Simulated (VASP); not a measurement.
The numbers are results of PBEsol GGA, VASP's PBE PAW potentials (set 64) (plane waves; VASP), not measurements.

VASP ran on this input.

File KPOINTS:
```
kpoints
0
G
 8 8 8
0 0 0
```

### INCAR
```
GGA  =  PS   # PBEsol
LWAVE  =  .FALSE.
LCHARG  =  .TRUE.
LORBIT  =  11
ENCUT  =  520   # plane-wave cut-off (eV)
ISIF  =  2
PREC  =  Accurate
SYSTEM  =  SrSe
NELM  =  100
NEDOS  =  601
ISMEAR  =  -5
LASPH  =  .TRUE.
LMAXMIX  =  4
LREAL  =  .FALSE.   # projection in real space or not
EDIFF  =  1E-7   # SCF stop (eV)
ALGO  =  Normal   # blocked Davidson
```

File POSCAR:
```
SrSe
1
    0.0000000000     3.1029075184     3.1029075184
    3.1029075184     0.0000000000     3.1029075184
    3.1029075184     3.1029075184     0.0000000000
Sr Se
1 1
Direct
  0.0000000000   0.0000000000   0.0000000000
  0.5000000000   0.5000000000   0.5000000000
```

POTCAR, in this order: Sr_sv Se (PBE.64 set). Program: vasp_std.

The resulting files:

**OSZICAR**
```
       N       E                     dE             d eps       ncg     rms          rms(c)
DAV:   1     0.711127326208E+02    0.71113E+02   -0.73828E+03   696   0.119E+03
DAV:   2    -0.592107021715E+01   -0.77034E+02   -0.72215E+02   872   0.210E+02
DAV:   3    -0.991061013778E+01   -0.39895E+01   -0.39602E+01   956   0.450E+01
DAV:   4    -0.100695952864E+02   -0.15899E+00   -0.15889E+00  1092   0.771E+00
DAV:   5    -0.100710314589E+02   -0.14362E-02   -0.14361E-02   936   0.793E-01    0.171E+01
DAV:   6    -0.984746257028E+01    0.22357E+00   -0.42072E-01   816   0.353E+00    0.108E+01
DAV:   7    -0.983894394283E+01    0.85186E-02   -0.29257E-01  1020   0.350E+00    0.167E+00
DAV:   8    -0.983315710766E+01    0.57868E-02   -0.43837E-02   828   0.109E+00    0.357E-01
DAV:   9    -0.983331871728E+01   -0.16161E-03   -0.13512E-03   888   0.272E-01    0.122E-01
DAV:  10    -0.983344800692E+01   -0.12929E-03   -0.10260E-04   804   0.805E-02    0.125E-02
DAV:  11    -0.983345680810E+01   -0.88012E-05   -0.13261E-05  1056   0.223E-02    0.175E-02
DAV:  12    -0.983345768486E+01   -0.87676E-06   -0.15338E-06   852   0.862E-03    0.470E-03
DAV:  13    -0.983345767118E+01    0.13677E-07   -0.95284E-08   676   0.237E-03
   1 F= -.98334577E+01 E0= -.98334577E+01  d E =0.000000E+00
```

**OUTCAR**
```
------------------------ aborting loop because EDIFF is reached ----------------------------------------
  FORCE on cell =-STRESS in cart. coord.  units (eV):
  Direction    XX          YY          ZZ          XY          YZ          ZX
  --------------------------------------------------------------------------------------
  Total       -0.0021175     -0.0021175     -0.0021175     -0.0000000      0.0000000     -0.0000000
  in kB       -0.0567799     -0.0567799     -0.0567799     -0.0000000      0.0000000     -0.0000000
  external PRESSURE =      -0.0567799 kB  Pullay stress =       0.0000000 kB
  volume of cell :       59.75
      direct lattice vectors                 reciprocal lattice vectors
     0.000000000  3.102907518  3.102907518    -0.161139189  0.161139189  0.161139189
     3.102907518  0.000000000  3.102907518     0.161139189 -0.161139189  0.161139189
     3.102907518  3.102907518  0.000000000     0.161139189  0.161139189 -0.161139189
 POSITION                                       TOTAL-FORCE (eV/Angst)
 -----------------------------------------------------------------------------------
      0.00000      0.00000      0.00000         0.000000      0.000000      0.000000
      3.10291      3.10291      3.10291        -0.000000      0.000000     -0.000000
 -----------------------------------------------------------------------------------
    total drift:                                0.000000      0.000000      0.000000
  FREE ENERGIE OF THE ION-ELECTRON SYSTEM (eV)
  ---------------------------------------------------
  free  energy   TOTEN  =        -9.8334576712 eV

  energy  without entropy=       -9.8334576712  energy(sigma->0) =       -9.83345767

 total charge

# of ion       s       p       d       tot
------------------------------------------
    1        2.010   5.752   0.208   7.970
    2        1.433   2.465   0.004   3.903
--------------------------------------------------
tot          3.443   8.217   0.212  11.873
```
(Selected blocks of OUTCAR.)

The compound is SrSe in the rock salt structure. It was relaxed first.
